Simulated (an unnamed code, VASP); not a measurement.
## Te2Mo (2H-MoTe2 bilayer, 2H (AA')) in two plane-wave programs

Wanted: the spread between two codes on one cell, functional and k mesh. Of the first pair: The structure shown is the start of the unnamed-code relaxation below; VASP solves that cell, so the two are compared at the walk's first step.

Main program and level: unnamed code; plane waves, with VASP 6.6.1 beside it; PBEsol with D3(BJ).

**1. The structure**

The cell holds 6 atoms: 4 Te and 2 Mo. Cell: a = 3.550 Å, b = 3.550 Å, c = 45.496 Å, α = 90.0°, β = 90.0°, γ = 120.0°. Vacuum lies along c. The height across the vacuum is the one that the program set for its solve, not the one typed.

**2. The unnamed code: relaxation, PBEsol with D3(BJ)**

The unnamed code runs on its default PAW (the set named soft_2) files.

The two programs are compared at the cell with which this relaxation starts, whose forces are those of its first step.

Input file input.yaml:

```yaml
crystal:
  lattice:
    - [3.55, 0.0, 0.0]
    - [-1.775, 3.0743901834, 0.0]
    - [0.0, 0.0, 28.8482052613]
  atoms:
    - { symbol: Te, position: [0.3333333333, 0.6666666667, 0.3119778135] }
    - { symbol: Mo, position: [0.0, 0.0, 0.3773909405] }
    - { symbol: Te, position: [0.3333333333, 0.6666666667, 0.4428040675] }
    - { symbol: Te, position: [0.0, 0.0, 0.5571959325] }
    - { symbol: Mo, position: [0.3333333333, 0.6666666667, 0.6226090595] }
    - { symbol: Te, position: [0.0, 0.0, 0.6880221865] }
  periodic: [true, true, false]
kpoints:
  mp_grid: { grid: [12, 12, 1] }
hamiltonian:
  xc: pbesol
  dispersion: d3bj
scf:
  occupations: { method: fermi_dirac, width: 0.05 }
  convergence: { dr2_threshold: 1.0e-09 }
relax:
  f_tol: 0.004
  max_steps: 90
  cell: {}
output:
  write_potential: true
  write_density: true
  volumetric_format: npy
```

Command:

```
$ dft run input.yaml --threads 4 --pin off --max-ram 6144MiB --backend cpu --events-out ev --progress --plain --runs-dir out
```

Numbers of over 12 decimals in the logs are rounded to 6 here.

What it wrote:

```text
Warning: crystal.periodic: the lattice vector that does not repeat stood 0.000° off the slab's normal, 28.848 Å along it as the deck builds it. The run solves the slab on a vector along the normal, 45.496 Å long, with every atom where it was (on the deck's vector they left 18.00 Å outside them, and the widest stretch free of ions among them is 3.30 Å). A fractional position that the run reports is one of the run's ce [...]
Warning: relax.cell: scf.convergence.dr2_threshold = 1e-9 eV is looser than the 1.38042845204e-10 eV advised for a relaxation that steers and ends on the stress (1e-10 eV for each atom of the cell: 6, times the square of relax.cell.stress_2d_tol = 0.05 N/m over 20.8 Å (the atoms' height at the walk's start and 5 Å past either face), 2.398e-2 GPa, over a crystal's default 0.05). What an SCF threshold leaves in a stress goes as its square root, and in the free energy as the threshold itself, and one threshold admits the most on a small cell: [figures from the program's tests cut] Set scf.convergence.dr2_threshold to 1.38042845204e-10 eV or tighter. [rest of the remark cut]
crystal.periodic: the lattice vector that does not repeat stood 0.000° off the slab's normal, 28.848 Å along it as the deck builds it. The run solves the slab on a vector along the normal, 45.496 Å long, with every atom where it was (on the deck's vector they left 18.00 Å outside them, and the widest stretch free of ions among them is 3.30 Å). A fractional position that the run reports is one of the run's cell, which [...]
Engine: dft, aarch64-unknown-linux-gnu
Pseudopotentials: kind: paw
Pseudopotential: Te, paw, valence charge 16, recommended cutoff 420 eV (normal), Te.paw
Pseudopotential: Mo, paw, valence charge 14, recommended cutoff 420 eV (normal), Mo.paw
Functional definition: PBEsol
  exchange = pbesol_x
  correlation = pbesol_c
Crystal: 6 atoms, lattice volume = 496.552 Å³
Basis set: ecut = 420 eV, 9627 PW (Γ), exchange–correlation on 48×48×640 points (8 copies of the dense FFT grid, shifted against one another)
Bands: 56, of which v1, the nominal top of the filled ones, is band 46 counted from 1 (45 counted from 0)
Symmetry: 12 space group operations
[...]
preconditioner: auto → Resta (q_TF=auto, 2.082 Å⁻¹)  ε∞=2.9  [insulator: Δε(μ)=0.702 eV  Ē_g=7.567 eV  σ=0.050 eV  W_gap=1.00  n_scr=30 (ndim 8)  ℏωp=10.3 eV  f_vac=0.687  D(μ)=0.00/eV (n_scr^D=0)  ε∞_Penn≈2.9  vacuum switching on, ρ_ref=4.2e-3 e/Å³]
SCF iter   2: F=—  HF=-37405.319552 eV  |F-HF|=—  |Δ(HF+E_count)|=   7.09e-6  Δρ=6.76e-5  dr2=4.98e-5  ethr=7.31e-8  ⟨swp⟩=3.7  Hψ=2161  notcnv=0
SCF iter   3: F=—  HF=-37405.319546 eV  |F-HF|=—  |Δ(HF+E_count)|=   6.40e-6  Δρ=3.30e-5  dr2=1.44e-5  ethr=5.41e-8  ⟨swp⟩=2.5  Hψ=1412  notcnv=0
SCF iter   4: F=—  HF=-37405.319538 eV  |F-HF|=—  |Δ(HF+E_count)|=   7.27e-6  Δρ=1.45e-5  dr2=1.68e-6  ethr=1.56e-8  ⟨swp⟩=2.7  Hψ=1499  notcnv=0
SCF iter   5: F=—  HF=-37405.319633 eV  |F-HF|=—  |Δ(HF+E_count)|=   9.44e-5  Δρ=5.62e-6  dr2=1.70e-6  ethr=1.83e-9  ⟨swp⟩=3.2  Hψ=1752  notcnv=0
SCF iter   6: F=—  HF=-37405.319633 eV  |F-HF|=—  |Δ(HF+E_count)|=   1.16e-7  Δρ=1.92e-6  dr2=6.31e-8  ethr=1.83e-9  ⟨swp⟩=2.1  Hψ=1299  notcnv=0
SCF iter   7: F=—  HF=-37405.319633 eV  |F-HF|=—  |Δ(HF+E_count)|=  9.53e-10  Δρ=8.04e-7  dr2=9.39e-9  ethr=6.85e-11  ⟨swp⟩=3.5  Hψ=2158  notcnv=0
SCF iter   8: F=-37405.319633 eV  HF=-37405.319633 eV  |F-HF|=5.89e-10  |Δ(HF+E_count)|=   2.89e-9  Δρ=2.28e-7  dr2=7.11e-10  ethr=1.09e-12  ⟨swp⟩=10.9  Hψ=8103  notcnv=0
SCF 6 converged in 8 iterations: F = -37405.319633 eV  dr2 = 7.11e-10
relax step   6: F+E_penalty+E_count = -37405.31963266 eV  Δ(F+E_penalty+E_count) = -6.778e-5 eV  max|allowed force component| = 8.380e-4 eV/Å  Δτ_max = 0.0016 Å  P = -0.042 N/m  Ω = 466.194 Å³  energy of the carried Pulay correction = +1.694e-3 eV  fix = [c, alpha, beta]  reactions: c -0.000 N/m  (8 SCF iters, accepted)
Initial wavefunctions: pseudopotential atomic-orbital guess (no wavefunctions were taken with the density)
iter 1 solved again at ethr=4.35e-7 eV; its pass at ethr=3.10e-3 eV (dr2=4.00e-4 eV) is discarded
SCF iter   1: F=—  HF=-37405.317958 eV  |F-HF|=—  |Δ(HF+E_count)|=         —  Δρ=4.18e-5  dr2=1.14e-6  ethr=4.35e-7  ⟨swp⟩=5.8  Hψ=11483  notcnv=0
preconditioner: auto → Resta (q_TF=auto, 2.082 Å⁻¹)  ε∞=2.9  [insulator: Δε(μ)=0.701 eV  Ē_g=7.567 eV  σ=0.050 eV  W_gap=1.00  n_scr=30 (ndim 8)  ℏωp=10.3 eV  f_vac=0.687  D(μ)=0.00/eV (n_scr^D=0)  ε∞_Penn≈2.9  vacuum switching on, ρ_ref=4.2e-3 e/Å³]
SCF iter   2: F=—  HF=-37405.317863 eV  |F-HF|=—  |Δ(HF+E_count)|=   9.55e-5  Δρ=2.05e-5  dr2=2.81e-7  ethr=1.24e-9  ⟨swp⟩=4.4  Hψ=3032  notcnv=0
SCF iter   3: F=—  HF=-37405.317863 eV  |F-HF|=—  |Δ(HF+E_count)|=   2.62e-7  Δρ=4.67e-6  dr2=1.33e-7  ethr=3.05e-10  ⟨swp⟩=2.5  Hψ=2038  notcnv=0
SCF iter   4: F=—  HF=-37405.317863 eV  |F-HF|=—  |Δ(HF+E_count)|=   1.06e-8  Δρ=3.21e-6  dr2=1.62e-7  ethr=1.45e-10  ⟨swp⟩=3.0  Hψ=1728  notcnv=0
SCF iter   5: F=—  HF=-37405.317863 eV  |F-HF|=—  |Δ(HF+E_count)|=   1.16e-8  Δρ=1.14e-6  dr2=1.74e-8  ethr=1.45e-10  ⟨swp⟩=2.0  Hψ=1329  notcnv=0
SCF iter   6: F=—  HF=-37405.317863 eV  |F-HF|=—  |Δ(HF+E_count)|=   2.51e-9  Δρ=2.37e-7  dr2=2.23e-9  ethr=1.90e-11  ⟨swp⟩=2.4  Hψ=1566  notcnv=0
SCF iter   7: F=-37405.317863 eV  HF=-37405.317863 eV  |F-HF|=4.15e-10  |Δ(HF+E_count)|=  2.55e-10  Δρ=4.32e-8  dr2=2.60e-11  ethr=1.09e-12  ⟨swp⟩=16.3  Hψ=8181  notcnv=0
SCF 7 converged in 7 iterations: F = -37405.317863 eV  dr2 = 2.60e-11
relax step   7: F+E_penalty+E_count = -37405.31786325 eV  Δ(F+E_penalty+E_count) = +1.769e-3 eV  max|allowed force component| = 7.161e-4 eV/Å  Δτ_max = 0.0000 Å  P = -0.041 N/m  Ω = 466.194 Å³  fix = [c, alpha, beta]  reactions: c -0.000 N/m  stress off target by 4.10e-2 N/m on what of the cell is left free  SCF on the basis re-selected at this cell (its energy is not comparable with the rows above)  (7 SCF iters)
basis re-selected at this cell: Δ(F+E_penalty+E_count) = +1.769e-3 eV, ΔP = +0.001 N/m vs the last step (what re-selecting the basis moved, of the pressure what is left beyond the Pulay correction that the steps carried, after the strain that the cell walked since its last selection, with what the two solves' SCF thresholds leave and, on support functions, any second-order correction that the steps lacked; it is no m [...]
SCF converged after 7 iterations
Free energy (F): -37405.317863 eV
Harris-Foulkes:  -37405.317863 eV  (|F-HF|=4.15e-10)
Internal energy: -37405.317787 eV  (E = F + TS)
E sigma→0 (E₀):  -37405.317825 eV
Entropy (-TS):   -0.000076 eV (-0.013 meV/atom)
Fermi energy:    -4.265487 eV
--- Per-component energies (eV) ---
  E_band       = -2725.609579
  E_kinetic    = 1615.991270
  E_local      = -538455.938253  (includes V_loc(G=0)·N_el)
  E_nonlocal   = -938.904754
  E_hartree    = 268873.588242
  E_xc         = -862.724177
  E_vxc        = -879.514647  (∫ρ·V_xc dr)
  E_paw        = -24628.895856  (= ΣΔE_a)
  E_vpaw       = -1814.417267  (= ΣTr[D̂ρ^β])
  E_aug_tail   = -0.000629  (compensation charges beyond the density's cutoff)
  E_ewald      = 256992.403757
  E_disp       = -2.755247  (pairwise vdW)
  E_core_change = 1.917859  (= ΣΔE_core)
  E_smearing   = -0.000076  (= −TS)
  E_closure    = -0.000000  (closes the sum)
  Σ components = -37405.317863   (vs F -37405.317863, Δ=0.00e0)
--- Forces (eV/Å), atoms counted from 1 ---
  atom   1  Te     0.00000000    -0.00000000    -0.00000445
  atom   2  Mo     0.00000000     0.00000000    -0.00053192
  atom   3  Te    -0.00000000    -0.00000000    -0.00071607
  atom   4  Te     0.00000000     0.00000000     0.00071607
  atom   5  Mo     0.00000000    -0.00000000     0.00053192
  atom   6  Te     0.00000000     0.00000000     0.00000445
  max |Σ_I F_I| component: 9.25e-18 eV/Å
--- 2D stress c σ (N/m, compression-positive) ---
       -0.041013       0.000000       0.000000
        0.000000      -0.041013       0.000000
        0.000000       0.000000      -0.000000
  P = ½ c Tr σ = -0.0410 N/m
--- Band table (eV; the first three rows and the last of 19) ---
  k-point 0: bands = [... 42 lower, -5.6677, -5.6348, -5.6348, -4.5789, -1.6090, -1.6090, -1.4249, -1.4249, ... 6 higher]
  k-point 1: bands = [... 42 lower, -5.7696, -5.6178, -5.5912, -4.6268, -2.0281, -1.8771, -1.8043, -1.7010, ... 6 higher]
  k-point 2: bands = [... 42 lower, -5.9254, -5.6849, -5.6576, -5.0455, -2.7803, -2.6616, -2.4714, -2.3276, ... 6 higher]
  k-point 18: bands = [... 42 lower, -6.7018, -6.7018, -5.0440, -4.8138, -3.5543, -3.5543, -3.5211, -2.7914, ... 6 higher]
  the weakly bound empty levels are not read free of the cell's end (no_gap_told)
--- Relaxed structure (6 steps of the walk, 6 accepted, 1 SCFs on fresh bases) ---
  F+E_penalty+E_count = -37405.31786325 eV   max|allowed force component| = 7.161e-4 eV/Å   (the final SCF, on the basis selected at the relaxed cell)
  cell:  # Å, volume = 466.1941 Å³
    - [3.439771, 0, 0]
    - [-1.719885, 2.978929, 0]
    - [0, 0, 45.496411]
  atoms:
    - { symbol: Te, position: [0.333333, 0.666667, 0.203894] }
    - { symbol: Mo, position: [7.132666712675061e-18, -5.088522196306339e-17, 0.243763] }
    - { symbol: Te, position: [0.333333, 0.666667, 0.283715] }
    - { symbol: Te, position: [1.0647783552219699e-17, -5.088522196306339e-17, 0.350362] }
    - { symbol: Mo, position: [0.333333, 0.666667, 0.390314] }
    - { symbol: Te, position: [1.213368259560224e-17, -5.088522196306339e-17, 0.430183] }
```

It took 61 s on 4 threads of Arm Neoverse V2, shared host.

The column dr2 measures how far the density is from self-consistency, as an energy; F and HF (Harris–Foulkes) agree once it is small.

**3. VASP: single point, PBEsol with D3(BJ), start cell, pair 1**

The same cell, functional, mesh and smearing now go to VASP, with its own data sets.

Lines of VASP's logs that name or quote its potential files are left out.

Input file INCAR:

```
SYSTEM = Te2Mo
PREC = Accurate
ENCUT = 400
EDIFF = 1E-06
NELM = 120
ISMEAR = -1
SIGMA = 0.05
LREAL = .FALSE.
ALGO = Normal
GGA = PS
IVDW = 12
NBANDS = 32
LASPH = .TRUE.
LORBIT = 11
LWAVE = .FALSE.
LCHARG = .FALSE.
ISIF = 2
LDIPOL = .TRUE.
IDIPOL = 3
DIPOL = 0.5 0.5 0.317
LVHAR = .TRUE.
GGA_COMPAT = .FALSE.
EFERMI = MIDGAP
NELMDL = -8
KPAR = 2
```

Input file POSCAR:

```
Te2Mo
1.0
    3.5500000000      0.0000000000      0.0000000000
   -1.7750000000      3.0743900000      0.0000000000
    0.0000000000      0.0000000000     45.4964110000
Te Mo
4 2
Direct
    0.3333332791      0.6666665582      0.1978178015
    0.3333332791      0.6666665582      0.2807716635
    0.0000000000      0.0000000000      0.3533048574
    0.0000000000      0.0000000000      0.4362586974
    0.0000000000      0.0000000000      0.2392947215
    0.3333332791      0.6666665582      0.3947817774
```

Input file KPOINTS:

```
Automatic mesh
0
Gamma
12 12 1
0 0 0
```

Potentials, in the order of the species: Te and Mo_sv (PBE family, release 64).

Command:

```
$ mpirun -np 2 vasp_std
```

What it wrote:

```text
[banner, memory and clock lines left out]
running    2 mpi-ranks, on    1 nodes
 distrk:  each k-point on    1 cores,    2 groups
 distr:  one band on    1 cores,    1 groups

 POSCAR found type information on POSCAR TeMo
 POSCAR found :  2 types and       6 ions
|                                                                             |
|               ----> ADVICE to this user running VASP <----                  |
|                                                                             |
|     You enforced a specific xc type in the INCAR file but a different       |
|     [... a line on the potential file left out ...]
|     I HOPE YOU KNOW WHAT YOU ARE DOING!                                     |
|                                                                             |

 LDA part: xc-table for (Slater+PW92), standard interpolation
 POSCAR, INCAR and KPOINTS ok, starting setup
 FFT: planning ... GRIDC
 FFT: planning ... GRID_SOFT
 FFT: planning ... GRID
 WAVECAR not read
 entering main loop
       N       E                     dE             d eps       ncg     rms          rms(c)
DAV:   1     0.367400267943E+03    0.36740E+03   -0.21549E+04  1552   0.101E+03
DAV:   2    -0.942382802801E+01   -0.37682E+03   -0.37105E+03  1672   0.252E+02
DAV:   3    -0.395387345772E+02   -0.30115E+02   -0.29807E+02  1536   0.652E+01
DAV:   4    -0.406988891079E+02   -0.11602E+01   -0.11521E+01  1776   0.125E+01
DAV:   5    -0.407187400272E+02   -0.19851E-01   -0.19830E-01  1624   0.190E+00
DAV:   6    -0.407194264009E+02   -0.68637E-03   -0.68613E-03  1784   0.283E-01
DAV:   7    -0.407194428879E+02   -0.16487E-04   -0.16478E-04  1592   0.496E-02
DAV:   8    -0.407194436681E+02   -0.78019E-06   -0.77988E-06  1504   0.842E-03    0.201E+01
DAV:   9    -0.398559361731E+02    0.86351E+00   -0.12792E+01  1344   0.169E+01    0.904E+00
DAV:  10    -0.398167768982E+02    0.39159E-01   -0.14841E+01  1352   0.154E+01    0.722E+00
DAV:  11    -0.390290019866E+02    0.78777E+00   -0.28100E+00  1400   0.736E+00    0.326E+00
DAV:  12    -0.390357677147E+02   -0.67657E-02   -0.64261E-01  1544   0.335E+00    0.162E+00
DAV:  13    -0.390075639970E+02    0.28204E-01   -0.14987E-01  1424   0.178E+00    0.372E-01
DAV:  14    -0.390075916420E+02   -0.27645E-04   -0.72164E-03  1632   0.404E-01    0.304E-01
[...]
DAV:  22    -0.390077249404E+02   -0.53123E-04   -0.28121E-06  1120   0.647E-03    0.615E-03
DAV:  23    -0.390077598569E+02   -0.34916E-04   -0.18608E-06  1032   0.415E-03    0.443E-03
DAV:  24    -0.390077819142E+02   -0.22057E-04   -0.12314E-06  1000   0.415E-03    0.694E-03
DAV:  25    -0.390078037170E+02   -0.21803E-04   -0.36125E-07   912   0.179E-03    0.477E-03
DAV:  26    -0.390078125701E+02   -0.88531E-05   -0.25719E-07   896   0.136E-03    0.333E-03
DAV:  27    -0.390078208071E+02   -0.82370E-05   -0.33915E-07   856   0.248E-03    0.133E-03
DAV:  28    -0.390078235003E+02   -0.26932E-05   -0.90178E-08   800   0.876E-04    0.183E-03
DAV:  29    -0.390078242650E+02   -0.76479E-06   -0.17296E-08   744   0.450E-04
   1 F= -.41486653E+02 E0= -.41486639E+02  d E =-.276137E-04
```

Hardware: 2 MPI ranks of AMD EPYC 9R45 (Zen 5), shared host.

(Part 1 of 2 ends here.)

[Lines on the potential files, build, host, timing and source positions are cut from VASP's logs without a mark.]

[Logs are printed without paths, hosts, clocks, repeated set-up lines and the standing remarks that a program may print on its own settings, such as how far it seeks lower states.]

[Hosts, paths, dates, database ids (printed as entryN), source tags and the programs' standing remarks are cut or masked in the printed files.]

[VASP runs that did not converge can be left out without a line of their own.]
